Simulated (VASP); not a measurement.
Level of theory: AM05 GGA, VASP's PBE PAW potentials (set 64) (plane waves; VASP 6.6.1).

VASP input:

**INCAR**
```
SYSTEM = HgS
PREC = Accurate; ENCUT = 520; LREAL = .False.
LASPH = .True.
EDIFF = 1E-7; NELM = 100; ALGO = Normal
LMAXMIX = 6
ISMEAR = 1; SIGMA = 0.1
GGA = AM
ISIF = 2
LWAVE = .False.; LCHARG = .False.
```

File KPOINTS:
```
Automatic mesh
0
Gamma
11 11 11
0 0 0
```

File POSCAR:
```
HgS
1
    0.0000000000     2.9824266739     2.9824266739
    2.9824266739     0.0000000000     2.9824266739
    2.9824266739     2.9824266739     0.0000000000
Hg S
1 1
Direct
  0.0000000000   0.0000000000   0.0000000000
  0.2500000000   0.2500000000   0.2500000000
```

POTCAR, in this order: Hg S (PBE.64 set). Program: vasp_std.

The resulting files:

**OUTCAR**
```
 ion  position               nearest neighbor table
   1  0.000  0.000  0.000-   2 2.58   2 2.58   2 2.58   2 2.58
   2  0.250  0.250  0.250-   1 2.58   1 2.58   1 2.58   1 2.58
  LATTYP: Found a face centered cubic cell.
 ALAT       =     5.9648533478
 Subroutine PRICEL returns:
 Original cell was already a primitive cell.
 Subroutine GETGRP returns: Found 24 space group operations
The static configuration has the point symmetry T_d .
The dynamic configuration has the point symmetry T_d .
 Subroutine INISYM returns: Found 24 space group operations
 Subroutine IBZKPT returns following result:
 Found     56 irreducible k-points:

 Following reciprocal coordinates:
            Coordinates               Weight
  0.000000  0.000000  0.000000      1.000000
  0.090909  0.000000  0.000000      8.000000
  0.181818  0.000000  0.000000      8.000000
  0.272727  0.000000  0.000000      8.000000
  0.363636  0.000000  0.000000      8.000000
  0.454545  0.000000  0.000000      8.000000
  0.090909  0.090909  0.000000      6.000000
  0.181818  0.090909  0.000000     24.000000
  0.272727  0.090909  0.000000     24.000000
...
```

**OSZICAR**
```
       N       E                     dE             d eps       ncg     rms          rms(c)
DAV:   1     0.116938589269E+03    0.11694E+03   -0.89096E+03  1472   0.125E+03
DAV:   2     0.561941229696E-01   -0.11688E+03   -0.10994E+03  1631   0.287E+02
DAV:   3    -0.512640412060E+01   -0.51826E+01   -0.51559E+01  1736   0.621E+01
DAV:   4    -0.516980015334E+01   -0.43396E-01   -0.43384E-01  1631   0.596E+00
DAV:   5    -0.517043818179E+01   -0.63803E-03   -0.63802E-03  1751   0.715E-01    0.966E+00
DAV:   6    -0.478594842489E+01    0.38449E+00   -0.81327E-01  2159   0.140E+01    0.736E+00
DAV:   7    -0.477685320381E+01    0.90952E-02   -0.15387E-01  1531   0.328E+00    0.326E+00
DAV:   8    -0.477433197181E+01    0.25212E-02   -0.18124E-02  1616   0.195E+00    0.236E-01
DAV:   9    -0.477407311518E+01    0.25886E-03   -0.26184E-03  1716   0.856E-01    0.712E-02
DAV:  10    -0.477410682458E+01   -0.33709E-04   -0.23507E-04  1546   0.180E-01    0.663E-02
DAV:  11    -0.477411406434E+01   -0.72398E-05   -0.14952E-05  1786   0.319E-02    0.613E-02
DAV:  12    -0.477413648272E+01   -0.22418E-04   -0.28513E-05  1466   0.469E-02    0.338E-02
DAV:  13    -0.477413630461E+01    0.17811E-06   -0.19125E-05  1539   0.441E-02    0.222E-02
DAV:  14    -0.477413652856E+01   -0.22395E-06   -0.20787E-06  1666   0.129E-02    0.109E-02
DAV:  15    -0.477413663132E+01   -0.10275E-06   -0.70396E-07  1481   0.853E-03    0.147E-02
DAV:  16    -0.477413659633E+01    0.34982E-07   -0.12993E-07  1079   0.240E-03
   1 F= -.47741366E+01 E0= -.47741820E+01  d E =0.136115E-03
```

**OUTCAR**
```
------------------------ aborting loop because EDIFF is reached ----------------------------------------
  FORCE on cell =-STRESS in cart. coord.  units (eV):
  Direction    XX          YY          ZZ          XY          YZ          ZX
  --------------------------------------------------------------------------------------
  Total       -0.5182129     -0.5182129     -0.5182129      0.0000000      0.0000000      0.0000000
  in kB      -15.6487443    -15.6487443    -15.6487443      0.0000000      0.0000000      0.0000000
  external PRESSURE =     -15.6487443 kB  Pullay stress =       0.0000000 kB
  volume of cell :       53.06
      direct lattice vectors                 reciprocal lattice vectors
     0.000000000  2.982426674  2.982426674    -0.167648715  0.167648715  0.167648715
     2.982426674  0.000000000  2.982426674     0.167648715 -0.167648715  0.167648715
     2.982426674  2.982426674  0.000000000     0.167648715  0.167648715 -0.167648715
  FREE ENERGIE OF THE ION-ELECTRON SYSTEM (eV)
  ---------------------------------------------------
  free  energy   TOTEN  =        -4.7741365963 eV

  energy  without entropy=       -4.7742727117  energy(sigma->0) =       -4.77418197
```
(Selected blocks of OUTCAR.)

The compound is HgS in the zinc blende structure, metacinnabar; cinnabar is the stable form. This cell is one point of a volume scan, at 1.03 of the reference volume.
